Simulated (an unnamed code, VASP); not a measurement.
# InGaAs2: VASP beside the unnamed code, part 2 of 2

One calculation is typed for both programs; each brings its own data sets. How far apart do they land? The cell is generated by rule, not measured, and may not be a known phase. The cell is taken from a series of runs on this material, whose earlier steps may have relaxed, scaled, displaced or heated it; both programs get it as it stands.

VASP 6.6.1 and the unnamed code.

So far: The starting structure; VASP: relaxation of cell and atoms, LDA.

The structure was built from a prototype and need not be the compound's stable phase.

### Step 3. The unnamed code: relaxation of cell and atoms, LDA

Level of this step: the unnamed code beside VASP: Kohn-Sham DFT, plane waves, LDA (unnamed code).

The unnamed code runs on its PAW soft_1 files.

The same cell, functional (in two slightly different forms), mesh and smearing now go to the unnamed code, which takes its cutoff from its data sets.

input.yaml reads:

```yaml
crystal:
  lattice:
    - [4.1041717069, 0.0, 0.0]
    - [0.0, 4.1041717069, 0.0]
    - [0.0, 0.0, 35.0593358776]
  atoms:
    - { symbol: In, position: [0.0, 0.0, -0.0151824489] }
    - { symbol: As, position: [0.5, 0.0, 0.0294856605] }
    - { symbol: In, position: [0.5, 0.5, 0.0741794947] }
    - { symbol: As, position: [0.0, 0.5, 0.1188987815] }
    - { symbol: In, position: [0.0, 0.0, 0.1636133339] }
    - { symbol: As, position: [0.5, 0.0, 0.2083333333] }
    - { symbol: In, position: [0.5, 0.5, 0.2530533328] }
    - { symbol: As, position: [0.0, 0.5, 0.2977678852] }
    - { symbol: In, position: [0.0, 0.0, 0.3424871719] }
    - { symbol: As, position: [0.5, 0.0, 0.3871810062] }
    - { symbol: In, position: [0.5, 0.5, 0.4318491156] }
    - { symbol: As, position: [0.0, 0.5, 0.4768434197] }
    - { symbol: Ga, position: [0.0, 0.0, 0.5151628114] }
    - { symbol: As, position: [0.5, 0.0, 0.5538425124] }
    - { symbol: Ga, position: [0.5, 0.5, 0.5924745436] }
    - { symbol: As, position: [0.0, 0.5, 0.6311065446] }
    - { symbol: Ga, position: [0.0, 0.0, 0.6697219265] }
    - { symbol: As, position: [0.5, 0.0, 0.7083333333] }
    - { symbol: Ga, position: [0.5, 0.5, 0.7469447401] }
    - { symbol: As, position: [0.0, 0.5, 0.785560122] }
    - { symbol: Ga, position: [0.0, 0.0, 0.8241921231] }
    - { symbol: As, position: [0.5, 0.0, 0.8628241543] }
    - { symbol: Ga, position: [0.5, 0.5, 0.9015038552] }
    - { symbol: As, position: [0.0, 0.5, 0.9398232469] }
kpoints:
  mp_grid: { grid: [8, 8, 1] }
hamiltonian:
  xc: lda
  pseudopotentials: { kind: paw, paw: { folder: soft_1 }, xc_functional: pbe }
scf:
  occupations: { method: gaussian, width: 0.02 }
output:
  forces: true
  stress: true
  eigenvalues: true
relax:
  adjacent_minimum: "off"
  f_tol: 0.001
  max_steps: 60
  cell: { stress_tol: 0.01 }
```

The run is started by

```console
$ dft run input.yaml --threads 8 --pin off --max-ram 20480MiB --backend cpu --events-out ev --progress --plain --runs-dir out
```

Numbers of over 12 decimals in the logs are rounded to 6 here.

The log of the run:

```text
Engine: dft, aarch64-unknown-linux-gnu
Pseudopotentials: kind: paw
Pseudopotential: In, paw, valence charge 13, recommended cutoff 420 eV (normal), soft_1/In.paw
Pseudopotential: As, paw, valence charge 15, recommended cutoff 420 eV (normal), soft_1/As.paw
Pseudopotential: Ga, paw, valence charge 13, recommended cutoff 420 eV (normal), soft_1/Ga.paw
Functional definition: SPW92
  exchange = slater_x
  correlation = pw_c
Crystal: 24 atoms, lattice volume = 590.547 Å³
Basis set: ecut = 420 eV, 11549 PW (Γ)
Bands: 202, of which v1, the nominal top of the filled ones, is band 168 counted from 1 (167 counted from 0)
Symmetry: 8 space group operations
Space group: P-4m2 (ITA 115), of the structure as read, at distance tolerance 8.4e-5 Å
k-points: 15 of 64
Non-local potential: In, projectors of the file, l = 0: 2, l = 1: 2, l = 2: 2, l = 3: 1
Non-local potential: As, projectors of the file, l = 0: 2, l = 1: 2, l = 2: 3, l = 3: 1
Non-local potential: Ga, projectors of the file, l = 0: 2, l = 1: 2, l = 2: 3, l = 3: 1
PAW form: soft (Blöchl's): semilocal exchange-correlation on the pseudo side does not see the compensation charge
PAW frozen core: In, regenerated for the run's functional, and the local potential with it (the file was generated under x = pbe(κ = 0.804, μ = 0.219515), c = pbe(β = 0.066725))
PAW frozen core: As, regenerated for the run's functional, and the local potential with it (the file was generated under x = pbe(κ = 0.804, μ = 0.219515), c = pbe(β = 0.066725))
PAW frozen core: Ga, regenerated for the run's functional, and the local potential with it (the file was generated under x = pbe(κ = 0.804, μ = 0.219515), c = pbe(β = 0.066725))
PAW one-centre angular grid: In, 590 points (default); XC on 64 Gauss nodes
PAW one-centre angular grid: As, 590 points (default); XC on 64 Gauss nodes
PAW one-centre angular grid: Ga, 590 points (default); XC on 64 Gauss nodes
Initial density: superposition of atomic densities (chi_scale 0.1, normalization cell, long waves 70 % of neutral atoms (reshape's long-wave potential 1.70 eV rms, cloud 2.61 Å wide))
Initial wavefunctions: pseudopotential atomic-orbital guess
Functional: x = slater, c = lda
SCF iter   1: F=—  HF=-112276.976516 eV  |F-HF|=—  |Δ(HF+E_count)|=         —  Δρ=3.48e-2  dr2=7.17e0  ethr=3.10e-3  ⟨swp⟩=5.9  Hψ=11623  notcnv=0  defer=30
preconditioner: auto → Resta (q_TF=auto, 2.484 Å⁻¹)  ε∞=3.5  [insulator: Δε(μ)=0.571 eV  Ē_g=14.311 eV  σ=0.020 eV  W_gap=0.65  n_scr=162 (ndim 8)  ℏωp=22.5 eV  f_vac=0.004  D(μ)=2.91/eV (n_scr^D=10)  ε∞_Penn≈3.5]
SCF iter   2: F=—  HF=-112275.804432 eV  |F-HF|=—  |Δ(HF+E_count)|=    1.17e0  Δρ=1.98e-2  dr2=2.47e0  ethr=2.13e-3  ⟨swp⟩=2.0  Hψ=3587  notcnv=0  defer=417
SCF iter   3: F=—  HF=-112275.161836 eV  |F-HF|=—  |Δ(HF+E_count)|=   6.43e-1  Δρ=1.88e-3  dr2=3.01e-2  ethr=7.35e-4  ⟨swp⟩=3.3  Hψ=4340  notcnv=0  defer=411
SCF iter   4: F=—  HF=-112275.163568 eV  |F-HF|=—  |Δ(HF+E_count)|=   1.73e-3  Δρ=1.23e-3  dr2=8.21e-3  ethr=8.94e-6  ⟨swp⟩=2.5  Hψ=5919  notcnv=0  defer=404
SCF iter   5: F=—  HF=-112275.161077 eV  |F-HF|=—  |Δ(HF+E_count)|=   2.49e-3  Δρ=2.93e-4  dr2=7.21e-4  ethr=2.44e-6  ⟨swp⟩=2.0  Hψ=5252  notcnv=0  defer=404
SCF iter   6: F=—  HF=-112275.161000 eV  |F-HF|=—  |Δ(HF+E_count)|=   7.70e-5  Δρ=1.63e-4  dr2=1.06e-4  ethr=2.15e-7  ⟨swp⟩=2.0  Hψ=4247  notcnv=0  defer=404
SCF iter   7: F=—  HF=-112275.160992 eV  |F-HF|=—  |Δ(HF+E_count)|=   8.37e-6  Δρ=4.30e-5  dr2=9.87e-6  ethr=3.17e-8  ⟨swp⟩=2.0  Hψ=5125  notcnv=0  defer=404
SCF iter   8: F=—  HF=-112275.161174 eV  |F-HF|=—  |Δ(HF+E_count)|=   1.82e-4  Δρ=1.53e-5  dr2=1.27e-6  ethr=2.94e-9  ⟨swp⟩=2.0  Hψ=5223  notcnv=0  defer=404
SCF iter   9: F=-112275.161175 eV  HF=-112275.161175 eV  |F-HF|=1.13e-8  |Δ(HF+E_count)|=   7.49e-7  Δρ=2.43e-6  dr2=3.61e-8  ethr=2.98e-11  ⟨swp⟩=9.9  Hψ=18234  notcnv=0
SCF 1 converged in 9 iterations: F = -112275.161175 eV  dr2 = 3.61e-8
  greatest PAW one-centre occupation: 0.999 electrons in one spin orbital (limit 2), on the As atom at site 19 (counted from 0), in its partial waves of l = 2
relax step   1: F+E_penalty+E_count = -112275.16117512 eV  Δ(F+E_penalty+E_count) = +0.000e0 eV  max|allowed force component| = 2.375e-3 eV/Å  Δτ_max = 0.0000 Å  P = -0.001 GPa  Ω = 590.547 Å³  (9 SCF iters, dr2 threshold 1.00e-7 eV, accepted)
Crystal: 24 atoms, lattice volume = 590.543 Å³
Initial density: handed on by an earlier stage of this run
Initial wavefunctions: those handed on with the density
iter 1 solved again at ethr=2.99e-10 eV; its pass at ethr=3.10e-3 eV (dr2=1.00e-6 eV) is discarded
SCF iter   1: F=—  HF=-112275.161178 eV  |F-HF|=—  |Δ(HF+E_count)|=         —  Δρ=1.77e-5  dr2=8.89e-7  ethr=2.99e-10  ⟨swp⟩=3.0  Hψ=11369  notcnv=0
[...]
k-point 1: bands = [... 164 lower, 7.4848, 7.5140, 7.5932, 7.8036, 8.9034, 8.9855, 9.0460, 9.1098, ... 30 higher]
  k-point 2: bands = [... 164 lower, 7.0617, 7.2093, 7.4356, 7.6590, 9.0220, 9.0463, 9.1494, 9.1749, ... 30 higher]
  k-point 14: bands = [... 164 lower, 5.1904, 5.1944, 5.2062, 5.2062, 9.0932, 9.0944, 9.5056, 9.5056, ... 30 higher]
--- Relaxed structure (2 steps of the walk, 2 accepted, 1 SCFs on fresh bases) ---
  F+E_penalty+E_count = -112275.16118499 eV   max|allowed force component| = 6.919e-4 eV/Å   (the final SCF, on the basis selected at the relaxed cell)
  cell:  # Å, volume = 590.5429 Å³
    - [4.103923, 0.0, 0]
    - [0.0, 4.103923, 0.0]
    - [0, 0.0, 35.063321]
  atoms:
    - { symbol: In, position: [0, 0.0, -0.015186] }
    - { symbol: As, position: [0.5, 0.0, 0.029489] }
    - { symbol: In, position: [0.5, 0.5, 0.074185] }
    - { symbol: As, position: [0, 0.5, 0.118904] }
    - { symbol: In, position: [0, 0.0, 0.163617] }
    - { symbol: As, position: [0.5, 0.0, 0.208333] }
    - { symbol: In, position: [0.5, 0.5, 0.253050] }
    - { symbol: As, position: [0, 0.5, 0.297763] }
    - { symbol: In, position: [0, 0.0, 0.342481] }
    - { symbol: As, position: [0.5, 0.0, 0.387178] }
    - { symbol: In, position: [0.5, 0.5, 0.431852] }
    - { symbol: As, position: [0, 0.5, 0.476855] }
    - { symbol: Ga, position: [0, 0.0, 0.515167] }
    - { symbol: As, position: [0.5, 0.0, 0.553843] }
    - { symbol: Ga, position: [0.5, 0.5, 0.592472] }
    - { symbol: As, position: [0, 0.5, 0.631102] }
    - { symbol: Ga, position: [0, 0.0, 0.669717] }
    - { symbol: As, position: [0.5, 0.0, 0.708333] }
    - { symbol: Ga, position: [0.5, 0.5, 0.746950] }
    - { symbol: As, position: [0, 0.5, 0.785565] }
    - { symbol: Ga, position: [0, 0.0, 0.824195] }
    - { symbol: As, position: [0.5, 0.0, 0.862824] }
    - { symbol: Ga, position: [0.5, 0.5, 0.901499] }
    - { symbol: As, position: [0, 0.5, 0.939812] }
```

It took 1.9 min on 8 threads of Arm Neoverse V2, shared host; peak memory 4.7 GiB.

The column dr2 measures how far the density is from self-consistency, as an energy; F and HF (Harris–Foulkes) agree once it is small.

### Step 4. Differences

Known differences besides the potentials themselves: the data sets hold 336 valence electrons in the unnamed code (on its PAW soft_1 files) and 216 in VASP; the cutoff is 420 eV in the unnamed code and 500 eV in VASP; VASP's log shows a relativistic correction to its local exchange, the unnamed code's none. Total energies have different zeros and are not compared.

Compared:

```csv
quantity,unnamed code,VASP,difference
volume (Å³),590.54,592.33,-0.30 %
"edge a after relaxation, in the typed setting (Å)",4.104,4.108,-0.10 %
"edge c after relaxation, in the typed setting (Å)",35.063,35.096,-0.09 %
```

### Step 5. Results

```yaml
difference_in_volume_relaxation_of_cell_and_atoms_lda: -0.30 %
```

What this shows: The difference in volume is -0.30 % (relaxation of cell and atoms, LDA), within the 1.2 % picked in this series as the mark of a large difference, as far as the stopping tolerances let one tell. The data sets hold unlike numbers of valence electrons (336 in the unnamed code and 216 in VASP), so part of the differences may come from the potentials. Such differences can come from data sets, numerical settings and the points named under the comparisons, not from the functional's error against experiment.

[Lines on the potential files, build, host, timing and source positions are cut from VASP's logs without a mark.]

[Logs are printed without paths, hosts, clocks, repeated set-up lines and the standing remarks that a program may print on its own settings, such as how far it seeks lower states.]

[Hosts, paths, dates, database ids (printed as entryN), source tags and the programs' standing remarks are cut or masked in the printed files.]

[VASP runs that did not converge can be left out without a line of their own.]
